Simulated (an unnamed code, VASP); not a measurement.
# GaP (GaP(110)): VASP beside the unnamed code, part 2 of 3

Wanted: the spread between two codes on one cell, functional and k mesh.  The structure shown is the end of the VASP relaxation below.

VASP 6.6.1 and the unnamed code.

So far: The starting structure; VASP: relaxation, PBE.

### Step 3. The unnamed code: single point, PBE

Level of this step: the unnamed code beside VASP: Kohn-Sham DFT, plane waves, PBE (unnamed code).

The unnamed code runs on its default PAW (the set named soft_2) files.

The same cell, functional, mesh and smearing now go to the unnamed code, which takes its cutoff from its data sets.

The input, input.yaml:

```yaml
crystal:
  lattice:
    - [4.03045539, 0.0, 0.0]
    - [0.0, 5.69992467, 0.0]
    - [0.0, 0.0, 31.43760766]
  atoms:
    - { symbol: Ga, position: [0.0, 0.06117143, 0.26904502] }
    - { symbol: Ga, position: [0.5, 0.490524, 0.31341987] }
    - { symbol: Ga, position: [0.0, 0.99370078, 0.37785601] }
    - { symbol: Ga, position: [0.5, 0.49216629, 0.43820127] }
    - { symbol: Ga, position: [0.0, 0.99392108, 0.5] }
    - { symbol: Ga, position: [0.5, 0.49216629, 0.56179873] }
    - { symbol: Ga, position: [0.0, 0.99370078, 0.62214399] }
    - { symbol: Ga, position: [0.5, 0.490524, 0.68658013] }
    - { symbol: Ga, position: [0.0, 0.06117143, 0.73095498] }
    - { symbol: P, position: [0.0, 0.73444532, 0.31586713] }
    - { symbol: P, position: [0.5, 0.25845377, 0.24933389] }
    - { symbol: P, position: [0.0, 0.73745021, 0.43872825] }
    - { symbol: P, position: [0.5, 0.24026113, 0.37662769] }
    - { symbol: P, position: [0.0, 0.73745021, 0.56127175] }
    - { symbol: P, position: [0.5, 0.23973305, 0.5] }
    - { symbol: P, position: [0.0, 0.73444532, 0.68413287] }
    - { symbol: P, position: [0.5, 0.24026113, 0.62337231] }
    - { symbol: P, position: [0.5, 0.25845377, 0.75066611] }
hamiltonian:
  xc: pbe
  pseudopotentials: { kind: paw }
kpoints:
  mp_grid: { grid: [6, 4, 1] }
scf:
  occupations: { method: gaussian, width: 0.03 }
  n_extra_bands: 8
efield:
  axis: 3
  dipole_correction: true
  ramp_width: 0.04
output:
  forces: true
  eigenvalues: true
```

The run is started by

```console
> dft run input.yaml --threads 8 --pin off --max-ram 18432MiB --backend cpu --events-out ev --progress --plain --runs-dir out
```

Numbers of over 12 decimals in the logs are rounded to 6 here.

Output:

```text
scf.n_extra_bands = 8 over 81 filled bands (N_el = 162.0): the run solves 89 bands
Engine: dft, aarch64-unknown-linux-gnu
Pseudopotentials: kind: paw
Pseudopotential: Ga, paw, valence charge 13, recommended cutoff 420 eV (normal), Ga.paw
Pseudopotential: P, paw, valence charge 5, recommended cutoff 420 eV (normal), P.paw
Functional definition: PBE
  parameter kappa = 0.804
  parameter beta = 0.066725
  exchange = pbe_x(kappa = kappa, mu = beta*pi^2/3)
  correlation = pbe_c(beta = beta)
Crystal: 18 atoms, lattice volume = 722.225 Å³
Basis set: ecut = 420 eV, 14207 PW (Γ), exchange–correlation on 54×80×432 points (8 copies of the dense FFT grid, shifted against one another)
Bands: 89, of which v1, the nominal top of the filled ones, is band 81 counted from 1 (80 counted from 0)
Symmetry: 2 space group operations
k-points: 12 of 24 (time reversal used)
Non-local potential: Ga, projectors of the file, l = 0: 2, l = 1: 2, l = 2: 3, l = 3: 1
Non-local potential: P, projectors of the file, l = 0: 2, l = 1: 2, l = 2: 2
PAW form: soft (Blöchl's): semilocal exchange-correlation on the pseudo side does not see the compensation charge
PAW one-centre angular grid: Ga, 590 points (default); XC on 64 Gauss nodes
PAW one-centre angular grid: P, 110 points (default); XC on 64 Gauss nodes
Initial density: superposition of atomic densities (neutral atoms: chi_scale 0, normalization atom), corrected by the library's trained network
Initial wavefunctions: pseudopotential atomic-orbital guess
Functional: x = pbe(κ = 0.804, μ = 0.219515), c = pbe(β = 0.066725)
SCF iter   1: F=—  HF=-40853.503373 eV  |F-HF|=—  |Δ(HF+E_count)|=         —  Δρ=1.64e-3  dr2=1.09e-1  ethr=1.77e-3  p=0.000 e·Å  D=3.46e-14 V/Å  ΔV_dip=-0.00 eV  dr2_dipole=3.35e-8  V_vac-E_F(+/−)=4.75/4.75 eV  ⟨swp⟩=8.7  Hψ=4959  notcnv=0
efield: sawtooth ramp at fractional position 0.9800 (placed from the atoms, in the widest stretch of the axis that holds none; the zero of the levels goes with the place), width 0.0400; the density the first Hamiltonian is built on has a dipole p = 0.000 e·Å; the dipole correction subtracts the counter field D = 3.46e-14 V/Å, which shifts the + side's vacuum level by -0.00 eV against the − side's; the planar-averaged density in the ramp window peaks in size at 7.2e-6 e/Å³
preconditioner: auto → Resta (q_TF=auto, 2.127 Å⁻¹)  ε∞=3.0  [insulator: Δε(μ)=1.254 eV  Ē_g=12.490 eV  σ=0.030 eV  W_gap=1.00  n_scr=124 (ndim 8)  ℏωp=17.6 eV  f_vac=0.429  D(μ)=0.00/eV (n_scr^D=0)  ε∞_Penn≈3.0  vacuum switching on, ρ_ref=1.1e-2 e/Å³]
SCF iter   2: F=—  HF=-40853.486819 eV  |F-HF|=—  |Δ(HF+E_count)|=   1.66e-2  Δρ=1.08e-3  dr2=5.40e-2  ethr=6.70e-5  p=-0.000 e·Å  D=-2.48e-5 V/Å  ΔV_dip=0.00 eV  dr2_dipole=1.25e-7  V_vac-E_F(+/−)=4.95/4.95 eV  ⟨swp⟩=3.9  Hψ=2477  notcnv=0  defer=32
SCF iter   3: F=—  HF=-40853.481393 eV  |F-HF|=—  |Δ(HF+E_count)|=   5.43e-3  Δρ=5.89e-4  dr2=3.04e-3  ethr=3.34e-5  p=0.000 e·Å  D=2.11e-6 V/Å  ΔV_dip=-0.00 eV  dr2_dipole=2.04e-9  V_vac-E_F(+/−)=4.86/4.86 eV  ⟨swp⟩=2.4  Hψ=1305  notcnv=0  defer=32
SCF iter   4: F=—  HF=-40853.482769 eV  |F-HF|=—  |Δ(HF+E_count)|=   1.38e-3  Δρ=2.93e-4  dr2=1.09e-3  ethr=1.87e-6  p=-0.000 e·Å  D=-1.83e-5 V/Å  ΔV_dip=0.00 eV  dr2_dipole=8.73e-8  V_vac-E_F(+/−)=4.83/4.83 eV  ⟨swp⟩=2.1  Hψ=2020  notcnv=0  defer=32
SCF iter   5: F=—  HF=-40853.482465 eV  |F-HF|=—  |Δ(HF+E_count)|=   3.04e-4  Δρ=1.03e-4  dr2=1.12e-4  ethr=6.75e-7  p=0.000 e·Å  D=8.94e-6 V/Å  ΔV_dip=-0.00 eV  dr2_dipole=2.30e-8  V_vac-E_F(+/−)=4.83/4.83 eV  ⟨swp⟩=2.0  Hψ=1928  notcnv=0  defer=32
SCF iter   6: F=—  HF=-40853.482499 eV  |F-HF|=—  |Δ(HF+E_count)|=   3.38e-5  Δρ=2.87e-5  dr2=1.67e-5  ethr=6.92e-8  p=-0.000 e·Å  D=-3.29e-5 V/Å  ΔV_dip=0.00 eV  dr2_dipole=2.89e-7  V_vac-E_F(+/−)=4.83/4.83 eV  ⟨swp⟩=2.5  Hψ=2035  notcnv=0  defer=32
SCF iter   7: F=—  HF=-40853.482668 eV  |F-HF|=—  |Δ(HF+E_count)|=   1.69e-4  Δρ=1.32e-5  dr2=3.31e-6  ethr=1.03e-8  p=0.000 e·Å  D=6.90e-5 V/Å  ΔV_dip=-0.00 eV  dr2_dipole=1.26e-6  V_vac-E_F(+/−)=4.83/4.83 eV  ⟨swp⟩=2.2  Hψ=2043  notcnv=0  defer=32
SCF iter   8: F=—  HF=-40853.482668 eV  |F-HF|=—  |Δ(HF+E_count)|=   2.91e-7  Δρ=5.46e-6  dr2=1.08e-6  ethr=2.04e-9  p=-0.000 e·Å  D=-5.94e-5 V/Å  ΔV_dip=0.00 eV  dr2_dipole=9.26e-7  V_vac-E_F(+/−)=4.83/4.83 eV  ⟨swp⟩=2.4  Hψ=2018  notcnv=0  defer=32
SCF iter   9: F=—  HF=-40853.482668 eV  |F-HF|=—  |Δ(HF+E_count)|=   7.13e-8  Δρ=3.68e-6  dr2=1.11e-7  ethr=6.65e-10  p=0.000 e·Å  D=9.09e-6 V/Å  ΔV_dip=-0.00 eV  dr2_dipole=2.69e-8  V_vac-E_F(+/−)=4.83/4.83 eV  ⟨swp⟩=2.2  Hψ=1264  notcnv=0  defer=32
SCF iter  10: F=-40853.482668 eV  HF=-40853.482668 eV  |F-HF|=1.41e-8  |Δ(HF+E_count)|=   2.87e-8  Δρ=1.49e-6  dr2=1.53e-8  ethr=6.17e-11  p=0.000 e·Å  D=1.14e-7 V/Å  ΔV_dip=-0.00 eV  dr2_dipole=3.34e-12  V_vac-E_F(+/−)=4.83/4.83 eV  ⟨swp⟩=11.3  Hψ=5202  notcnv=0
SCF 1 converged in 10 iterations: F = -40853.482668 eV  dr2 = 1.53e-8
  greatest PAW one-centre occupation: 0.995 electrons in one spin orbital (limit 2), on the Ga atom at site 8 (counted from 0), in its partial waves of l = 2
SCF converged after 10 iterations
Free energy (F): -40853.482668 eV
Harris-Foulkes:  -40853.482668 eV  (|F-HF|=1.41e-8)
Internal energy: -40853.482668 eV  (E = F + TS)
E sigma→0 (E₀):  -40853.482668 eV
Fermi energy:    1.459063 eV
Dipole field:    D = -0.000001 V/Å  (p = -0.000005 e·Å, saw-weighted, corrected)
Work function:   Φ+ = 4.8277 eV   Φ− = 4.8276 eV
Levels:          The Fermi level and band energies are counted from a zero that moves with the ramp; work functions are not
--- Per-component energies (eV) ---
  E_band       = -1489.320914
  E_kinetic    = 1648.595546
  E_local      = -134212.737681  (includes V_loc(G=0)·N_el)
  E_nonlocal   = 4127.366713
  E_hartree    = 65886.732383
  E_xc         = -1162.537213
  E_vxc        = -1051.588834  (∫ρ·V_xc dr)
  E_paw        = -23026.524074  (= ΣΔE_a)
  E_vpaw       = -3774.415211  (= ΣTr[D̂ρ^β])
  E_aug_tail   = -0.001014  (compensation charges beyond the density's cutoff)
  E_efield     = 0.000000  (sawtooth field / dipole correction)
  E_vefield    = 0.000000  (∫n·V_field dr)
  E_ewald      = 45885.622672
  E_smearing   = -0.000000  (= −TS)
  E_closure    = -0.000000  (closes the sum)
  Σ components = -40853.482668   (vs F -40853.482668, Δ=0.00e0)
--- Forces (eV/Å), atoms counted from 1 ---
  atom   1  Ga     0.00000000    -0.01658641     0.01411234
  atom   2  Ga     0.00000000     0.00415919     0.02513494
  atom   3  Ga    -0.00000000    -0.02480931    -0.01273162
  atom   4  Ga     0.00000000    -0.02101548     0.01124542
  atom   5  Ga     0.00000000    -0.01146417    -0.00000133
  atom   6  Ga     0.00000000    -0.02101568    -0.01124771
  atom   7  Ga     0.00000000    -0.02480974     0.01273007
  atom   8  Ga    -0.00000000     0.00415876    -0.02513589
  atom   9  Ga    -0.00000000    -0.01658676    -0.01411305
  atom  10  P     -0.00000000     0.01587378     0.00264383
  atom  11  P      0.00000000    -0.01596958     0.10427212
  atom  12  P      0.00000000     0.03807722     0.01420625
  atom  13  P      0.00000000     0.03250628    -0.00067502
  atom  14  P      0.00000000     0.03807718    -0.01420493
  atom  15  P      0.00000000    -0.01299643     0.00000074
  atom  16  P     -0.00000000     0.01587460    -0.00264337
  atom  17  P      0.00000000     0.03250661     0.00067531
  atom  18  P     -0.00000000    -0.01596942    -0.10427195
  max |Σ_I F_I| component: 1.06e-5 eV/Å
--- Band table (eV; the first three rows and the last of 12) ---
  k-point 0: bands = [... 77 lower, 0.6933, 0.7121, 0.7760, 0.7990, 2.1407, 2.5006, 2.5253, 2.7694, ... 4 higher]
  k-point 1: bands = [... 77 lower, 0.2353, 0.2520, 0.5167, 0.6029, 2.5025, 2.6032, 2.6336, 2.6953, ... 4 higher]
  k-point 2: bands = [... 77 lower, -0.1672, -0.1230, 0.2350, 0.2355, 2.1935, 2.2731, 2.4238, 2.7090, ... 4 higher]
  k-point 11: bands = [... 77 lower, -0.2273, -0.1321, 0.2663, 0.4890, 2.3378, 2.8090, 2.9361, 3.6353, ... 4 higher]
```

Wall time 29 s (8 threads of Arm Neoverse N1, shared host); peak memory 2.6 GiB; 3.8 min of CPU time.

The column dr2 measures how far the density is from self-consistency, as an energy; F and HF (Harris–Foulkes) agree once it is small.

### Step 4. Side by side

Known differences besides the PAW data sets themselves: the data sets hold 162 valence electrons in the unnamed code (default PAW (the set named soft_2) files) and 72 in VASP; the cutoff is 420 eV in the unnamed code and 320 eV in VASP (PREC = Normal, projectors in real space); VASP leaves aspherical gradient terms in its spheres out (LASPH is not set), the unnamed code keeps them. Total energies have different zeros and are not compared.

Both answers:

```csv
quantity,unnamed code,VASP,difference
gap on the k mesh (eV),1.320,1.331,-0.011
```

At this near-relaxed geometry the largest component of a force difference is 88 meV/Å.

### Step 5. Looking for the cause

The difference is large enough to ask for its cause, so further runs change the set-up of one program at a time, as the table lists.

| run | r.m.s. force difference (meV/Å) |
| --- | --- |
| as above | 22 |
| norm-conserving potentials (cutoff 1088 eV) | 20 |

The further unnamed-code run took 1.8 min on 8 threads of Arm Neoverse N1, shared host.

### Step 6. The unnamed code: band structure, PBE

Levels along a path test the potential and the projectors away from the mesh points.

The input, input.yaml:

```yaml
crystal:
  lattice:
    - [4.0304553866, 0.0, 0.0]
    - [0.0, 5.6999246702, 0.0]
    - [0.0, 0.0, 31.4376076612]
  atoms:
    - { symbol: Ga, position: [0.0, 0.0611714344, 0.2690450189] }
    - { symbol: Ga, position: [0.5, 0.4905240048, 0.3134198739] }
    - { symbol: Ga, position: [0.0, 0.9937007784, 0.3778560118] }
    - { symbol: Ga, position: [0.5, 0.4921662937, 0.4382012741] }
    - { symbol: Ga, position: [0.0, 0.993921075, 0.5] }
    - { symbol: Ga, position: [0.5, 0.4921662937, 0.5617987259] }
    - { symbol: Ga, position: [0.0, 0.9937007784, 0.6221439882] }
    - { symbol: Ga, position: [0.5, 0.4905240048, 0.6865801261] }
    - { symbol: Ga, position: [0.0, 0.0611714344, 0.7309549811] }
    - { symbol: P, position: [0.0, 0.7344453189, 0.3158671271] }
    - { symbol: P, position: [0.5, 0.2584537668, 0.249333892] }
    - { symbol: P, position: [0.0, 0.7374502124, 0.438728249] }
    - { symbol: P, position: [0.5, 0.2402611281, 0.3766276897] }
    - { symbol: P, position: [0.0, 0.7374502124, 0.561271751] }
    - { symbol: P, position: [0.5, 0.2397330498, 0.5] }
    - { symbol: P, position: [0.0, 0.7344453189, 0.6841328729] }
    - { symbol: P, position: [0.5, 0.2402611281, 0.6233723103] }
    - { symbol: P, position: [0.5, 0.2584537668, 0.750666108] }
hamiltonian:
  xc: pbe
  pseudopotentials: { kind: paw }
kpoints:
  mp_grid: { grid: [6, 4, 1] }
  band_path:
    path:
      - [0.0, 0.0, 0.0]
      - [0.07692, 0.0, 0.0]
      - [0.15385, 0.0, 0.0]
      - [0.26923, 0.0, 0.0]
      - [0.34615, 0.0, 0.0]
      - [0.42308, 0.0, 0.0]
      - [0.5, 0.0, 0.0]
      - [0.5, 0.07692, 0.0]
      - [0.5, 0.19231, 0.0]
      - [0.5, 0.26923, 0.0]
      - [0.5, 0.34615, 0.0]
      - [0.5, 0.46154, 0.0]
      - [0.5, 0.5, 0.0]
      - [0.42308, 0.5, 0.0]
      - [0.30769, 0.5, 0.0]
      - [0.23077, 0.5, 0.0]
      - [0.11538, 0.5, 0.0]
      - [0.03846, 0.5, 0.0]
      - [0.0, 0.5, 0.0]
      - [0.0, 0.38462, 0.0]
      - [0.0, 0.30769, 0.0]
      - [0.0, 0.23077, 0.0]
      - [0.0, 0.11538, 0.0]
      - [0.0, 0.07692, 0.0]
      - [0.0, 0.03846, 0.0]
      - [0.03846, 0.03846, 0.0]
      - [0.11538, 0.11538, 0.0]
      - [0.19231, 0.19231, 0.0]
      - [0.30769, 0.30769, 0.0]
      - [0.38462, 0.38462, 0.0]
      - [0.5, 0.5, 0.0]
    npoints: 1
scf:
  occupations: { method: gaussian, width: 0.03 }
  n_extra_bands: 15
efield:
  axis: 3
  dipole_correction: true
  ramp_width: 0.04
output:
  forces: true
  eigenvalues: true
  write_density: true
  write_potential: true
  elf: true
  volumetric_format: npy
```

Output:

```text
[...]
Crystal: 18 atoms, lattice volume = 722.225 Å³
Basis set: ecut = 420 eV, 14207 PW (Γ), exchange–correlation on 54×80×432 points (8 copies of the dense FFT grid, shifted against one another)
Bands: 96, of which v1, the nominal top of the filled ones, is band 81 counted from 1 (80 counted from 0)
Symmetry: 2 space group operations
[...]
k-point 0: bands = [... 77 lower, 0.6933, 0.7121, 0.7761, 0.7990, 2.1407, 2.5006, 2.5253, 2.7694, ... 11 higher]
  k-point 1: bands = [... 77 lower, 0.2353, 0.2520, 0.5167, 0.6029, 2.5025, 2.6032, 2.6336, 2.6953, ... 11 higher]
  k-point 2: bands = [... 77 lower, -0.1672, -0.1230, 0.2350, 0.2355, 2.1935, 2.2731, 2.4238, 2.7090, ... 11 higher]
  k-point 11: bands = [... 77 lower, -0.2273, -0.1321, 0.2663, 0.4890, 2.3378, 2.8090, 2.9361, 3.6353, ... 11 higher]
[key lines of the parts left out:]
SCF converged after 10 iterations
Free energy (F): -40853.482668 eV
Fermi energy:    1.459064 eV
Dipole field:    D = 0.000009 V/Å  (p = 0.000037 e·Å, saw-weighted, corrected)
Work function:   Φ+ = 4.8275 eV   Φ− = 4.8278 eV
```

Run time: 70 s. Hardware: 8 threads; peak memory 4 GiB; 9.2 min of CPU time.

(Continued in part 3 of 3.)

[Lines on the potential files, build, host, timing and source positions are cut from VASP's logs without a mark.]

[Logs are printed without paths, hosts, clocks, repeated set-up lines and the standing remarks that a program may print on its own settings, such as how far it seeks lower states.]

[Hosts, paths, dates, database ids (printed as entryN), source tags and the programs' standing remarks are cut or masked in the printed files.]
